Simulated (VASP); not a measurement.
Method: PBE GGA, VASP's PBE PAW potentials (set 64) (plane waves; VASP).

Input for VASP

POSCAR:
```
TiS2
3.4860430
  0.5000001434  -0.8660254621   0.0000000000
  0.5000001434   0.8660254621   0.0000000000
  0.0000000000   0.0000000000   1.6715542522
Ti S
1 2
direct
  0.0000000000   0.0000000000   0.0000000000
  0.3333330000   0.6666670000   0.2500000000
  0.6666670000   0.3333330000   0.7500000000
```

INCAR:
```
! general
SYSTEM =TiS2
PREC   =Accurate
ENCUT  =300
LREAL  =F
LASPH  =T

! electronic loop
EDIFF  =1E-6
NELM   =100
ALGO   =Normal
LMAXMIX=4

! smearing
ISMEAR =-1
SIGMA  =0.1

! functional
GGA    =PE

! ions
ISIF   =2

! output
LWAVE  =F
LCHARG =F
```

### KPOINTS
```
Automatic
0
gamma
7 7 4
```

POTCAR, in this order: Ti_sv S (PBE.64 set). Program: vasp_std.

Output of the run:

### OSZICAR
```
       N       E                     dE             d eps       ncg     rms          rms(c)
DAV:   1     0.152316103429E+03    0.15232E+03   -0.89340E+03   896   0.103E+03
DAV:   2    -0.115727418265E+02   -0.16389E+03   -0.16267E+03  1072   0.307E+02
DAV:   3    -0.237679452993E+02   -0.12195E+02   -0.12155E+02  1280   0.855E+01
DAV:   4    -0.240614834005E+02   -0.29354E+00   -0.29347E+00  1264   0.129E+01
DAV:   5    -0.240701106251E+02   -0.86272E-02   -0.86269E-02  1336   0.182E+00    0.139E+01
DAV:   6    -0.213492465708E+02    0.27209E+01   -0.49622E+01  1296   0.520E+01    0.131E+01
DAV:   7    -0.203063285588E+02    0.10429E+01   -0.31417E+01  1296   0.366E+01    0.599E+00
DAV:   8    -0.199327007805E+02    0.37363E+00   -0.54015E+00  1160   0.173E+01    0.318E+00
DAV:   9    -0.198616414257E+02    0.71059E-01   -0.39417E-01  1128   0.486E+00    0.927E-01
DAV:  10    -0.198569850266E+02    0.46564E-02   -0.76901E-02  1264   0.201E+00    0.448E-01
DAV:  11    -0.198622687277E+02   -0.52837E-02   -0.59115E-02  1280   0.157E+00    0.550E-01
DAV:  12    -0.198569187201E+02    0.53500E-02   -0.35413E-02  1320   0.125E+00    0.415E-02
DAV:  13    -0.198570065591E+02   -0.87839E-04   -0.49985E-04  1040   0.173E-01    0.487E-02
DAV:  14    -0.198569704305E+02    0.36129E-04   -0.17515E-04  1344   0.906E-02    0.111E-02
DAV:  15    -0.198569669458E+02    0.34847E-05   -0.15847E-05  1224   0.233E-02    0.626E-03
DAV:  16    -0.198569669925E+02   -0.46719E-07   -0.38253E-07   552   0.517E-03
   1 F= -.19856967E+02 E0= -.19845236E+02  d E =-.234627E-01
```

### OUTCAR
```
------------------------ aborting loop because EDIFF is reached ----------------------------------------
  FORCE on cell =-STRESS in cart. coord.  units (eV):
  Direction    XX          YY          ZZ          XY          YZ          ZX
  --------------------------------------------------------------------------------------
  Total       -2.2103810     -2.2103800     -1.8163610      0.0000000      0.0000000      0.0000000
  in kB      -57.7468418    -57.7468164    -47.4529565      0.0000000      0.0000000      0.0000000
  external PRESSURE =     -54.3155382 kB  Pullay stress =       0.0000000 kB
  volume of cell :       61.33
      direct lattice vectors                 reciprocal lattice vectors
     1.743022000 -3.019002000  0.000000000     0.286858112 -0.165617645  0.000000000
     1.743022000  3.019002000  0.000000000     0.286858112  0.165617645  0.000000000
     0.000000000  0.000000000  5.827110000     0.000000000  0.000000000  0.171611657
  FREE ENERGIE OF THE ION-ELECTRON SYSTEM (eV)
  ---------------------------------------------------
  free  energy   TOTEN  =       -19.8569669925 eV

  energy  without entropy=      -19.8335042955  energy(sigma->0) =      -19.84523564
```
(Selected blocks of OUTCAR.)

At this cut-off the stress carries a Pulay error, which pulls relaxed volumes low.

The structure is a typed TiS2 crystal (P-3m1). The cell was not relaxed at this level.
